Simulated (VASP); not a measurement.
Method: rev-vdW-DF2, VASP's PBE PAW potentials (set 64) (plane waves; VASP 6.6.1).

Input for VASP

File POSCAR:
```
PbI2
1
    2.2905643058    -3.9673739166     0.0000000000
    2.2905643058     3.9673739166     0.0000000000
    0.0000000000     0.0000000000     7.0288261721
Pb I
1 2
Direct
  0.0000000000   0.0000000000   0.0000000000
  0.3333330000   0.6666670000   0.2687932092
  0.6666670000   0.3333330000   0.7312067908
```

**INCAR**
```
AGGAC  =  0.0
ALGO  =  Normal
EDIFF  =  1E-7
ENCUT  =  520
GGA  =  MK
ISIF  =  2
ISMEAR  =  -5
LASPH  =  .True.
LCHARG  =  .True.
LEFG  =  .True.
LMAXMIX  =  4
LORBIT  =  11
LREAL  =  .False.
LUSE_VDW  =  .True.
LWAVE  =  .False.
NEDOS  =  601
NELM  =  100
PARAM1  =  0.1234568
PARAM2  =  0.7114
PREC  =  Accurate
SYSTEM  =  PbI2
ZAB_VDW  =  -1.8867
```

KPOINTS:
```
Automatic mesh
0
Gamma
6 6 4
0 0 0
```

POTCAR, in this order: Pb_d I (PBE.64 set). Program: vasp_std.

Output

**OUTCAR**
```
 ion  position               nearest neighbor table
   1  0.000  0.000  0.000-   2 3.25   3 3.25   3 3.25   2 3.25   3 3.25   2 3.25
   2  0.333  0.667  0.269-   1 3.25   1 3.25   1 3.25
   3  0.667  0.333  0.731-   1 3.25   1 3.25   1 3.25
  LATTYP: Found a hexagonal cell.
 ALAT       =     4.5811287510
 C/A-ratio  =     1.5343000719
 Subroutine PRICEL returns:
 Original cell was already a primitive cell.
 Subroutine GETGRP returns: Found 12 space group operations
The static configuration has the point symmetry D_3d.
The dynamic configuration has the point symmetry D_3d.
 Subroutine INISYM returns: Found 12 space group operations
 Subroutine IBZKPT returns following result:
 Found     24 irreducible k-points:

 Following reciprocal coordinates:
            Coordinates               Weight
  0.000000  0.000000  0.000000      1.000000
  0.166667 -0.000000  0.000000      6.000000
  0.333333 -0.000000  0.000000      6.000000
  0.500000 -0.000000  0.000000      3.000000
  0.166667  0.166667  0.000000      6.000000
  0.333333  0.166667  0.000000     12.000000
  0.333333  0.333333  0.000000      2.000000
  0.000000  0.000000  0.250000      2.000000
  0.166667 -0.000000  0.250000      6.000000
 -0.000000  0.166667  0.250000      6.000000
  0.333333 -0.000000  0.250000      6.000000
 -0.000000  0.333333  0.250000      6.000000
  0.500000 -0.000000  0.250000      6.000000
  0.166667  0.166667  0.250000     12.000000
  0.333333  0.166667  0.250000     12.000000
 -0.166667  0.500000  0.250000     12.000000
  0.333333  0.333333  0.250000      4.000000
  0.000000  0.000000  0.500000      1.000000
  0.166667 -0.000000  0.500000      6.000000
  0.333333 -0.000000  0.500000      6.000000
  0.500000 -0.000000  0.500000      3.000000
  0.166667  0.166667  0.500000      6.000000
  0.333333  0.166667  0.500000     12.000000
  0.333333  0.333333  0.500000      2.000000
   k-points           NKPTS =     24   k-points in BZ     NKDIM =     24   number of bands    NBANDS=     18
   number of dos      NEDOS =    601   number of ions     NIONS =      3
   total plane-waves  NPLWV =  69984
   dimension x,y,z NGX =    36 NGY =   36 NGZ =   54
   dimension x,y,z NGXF=    72 NGYF=   72 NGZF=  108
   ions per type =               1   2
   PREC   = accura    normal or accurate (medium, high low for compatibility)
   ISTART =      0    job   : 0-new  1-cont  2-samecut
   ICHARG =      2    charge: 1-file 2-atom 10-const
   ISPIN  =      1    spin polarized calculation?
   LNONCOLLINEAR =      F non collinear calculations
   LSORBIT =      F    spin-orbit coupling
   INIWAV =      1    electr: 0-lowe 1-rand  2-diag
   ENCUT  =  520.0 eV  38.22 Ry    6.18 a.u.   8.52  8.52 13.07*2*pi/ulx,y,z
   NELM   =    100;   NELMIN=  2; NELMDL= -5     # of ELM steps
   EDIFF  = 0.1E-06   stopping-criterion for ELM
   LREAL  =      F    real-space projection
   NLSPLINE    = F    spline interpolate recip. space projectors
   LMAXMIX     =    4 max onsite mixed and CHGCAR
   VOSKOWN=      0    Vosko Wilk Nusair interpolation
   EDIFFG = 0.1E-05   stopping-criterion for IOM
   NSW    =      0    number of steps for IOM
   NBLOCK =      1;   KBLOCK =      1    inner block; outer block
   IBRION =     -1    ionic relax: 0-MD 1-quasi-New 2-CG
   NFREE  =      0    steps in history (QN), initial steepest desc. (CG)
   ISIF   =      2    stress and relaxation
   ISYM   =      2    0-nonsym 1-usesym 2-fastsym
   TEIN   =    0.0    initial temperature
   TEBEG  =    0.0;   TEEND  =   0.0 temperature during run
   SMASS  =  -3.00    Nose mass-parameter (am)
   PSTRESS=    0.0 pullay stress
   NELECT =      28.0000    total number of electrons
   EFERMI =   0.00;   METHOD = LEGACY
...
```

### OSZICAR
```
       N       E                     dE             d eps       ncg     rms          rms(c)
DAV:   1     0.241366436532E+03    0.24137E+03   -0.11936E+04   864   0.136E+03
DAV:   2     0.189923721138E+02   -0.22237E+03   -0.21767E+03  1010   0.325E+02
DAV:   3    -0.164892609805E+01   -0.20641E+02   -0.20395E+02  1088   0.105E+02
DAV:   4    -0.247201694016E+01   -0.82309E+00   -0.82098E+00  1172   0.257E+01
DAV:   5    -0.248538124253E+01   -0.13364E-01   -0.13363E-01  1060   0.270E+00    0.333E+00
DAV:   6    -0.228566915339E+01    0.19971E+00   -0.53398E-01  1062   0.500E+00    0.221E+00
DAV:   7    -0.228112095935E+01    0.45482E-02   -0.17756E-01  1034   0.213E+00    0.102E+00
DAV:   8    -0.228318414955E+01   -0.20632E-02   -0.22268E-02   916   0.142E+00    0.201E-01
DAV:   9    -0.228314405238E+01    0.40097E-04   -0.36967E-03   936   0.476E-01    0.900E-02
DAV:  10    -0.228324773101E+01   -0.10368E-03   -0.40047E-04   910   0.165E-01    0.278E-02
DAV:  11    -0.228326173411E+01   -0.14003E-04   -0.43264E-05  1004   0.424E-02    0.133E-02
DAV:  12    -0.228326180614E+01   -0.72037E-07   -0.95779E-06   990   0.197E-02    0.359E-03
DAV:  13    -0.228326176882E+01    0.37323E-07   -0.62589E-07   958   0.477E-03
   1 F= -.22832618E+01 E0= -.22832618E+01  d E =0.000000E+00
```

File OUTCAR:
```
------------------------ aborting loop because EDIFF is reached ----------------------------------------
  FORCE on cell =-STRESS in cart. coord.  units (eV):
  Direction    XX          YY          ZZ          XY          YZ          ZX
  --------------------------------------------------------------------------------------
  Total       -0.0411387     -0.0411387     -0.0112679      0.0000000      0.0000000      0.0000000
  in kB       -0.5159446     -0.5159446     -0.1413177      0.0000000      0.0000000      0.0000000
  external PRESSURE =      -0.3910690 kB  Pullay stress =       0.0000000 kB
  volume of cell :      127.75
      direct lattice vectors                 reciprocal lattice vectors
     2.290564306 -3.967373917  0.000000000     0.218286821 -0.126027950  0.000000000
     2.290564306  3.967373917  0.000000000     0.218286821  0.126027950  0.000000000
     0.000000000  0.000000000  7.028826172     0.000000000  0.000000000  0.142271266
  FREE ENERGIE OF THE ION-ELECTRON SYSTEM (eV)
  ---------------------------------------------------
  free  energy   TOTEN  =        -2.2832617688 eV

  energy  without entropy=       -2.2832617688  energy(sigma->0) =       -2.28326177

 total charge

# of ion       s       p       d       tot
------------------------------------------
    1        1.489   0.487   9.834  11.810
    2        1.519   2.750   0.011   4.279
    3        1.519   2.750   0.011   4.279
--------------------------------------------------
tot          4.527   5.986   9.855  20.368

 Electric field gradients after diagonalization (V/A^2)
 (convention: |V_zz| > |V_xx| > |V_yy|)
----------------------------------------------------------------------
 ion       V_xx      V_yy      V_zz     asymmetry (V_yy - V_xx)/ V_zz
----------------------------------------------------------------------
   1      -7.787    -7.786    15.573       0.000
   2      -6.717    -6.716    13.434       0.000
   3      -6.717    -6.716    13.434       0.000
```
(Selected blocks of OUTCAR.)

The compound is PbI2 in the 1T layered structure. It was relaxed first.
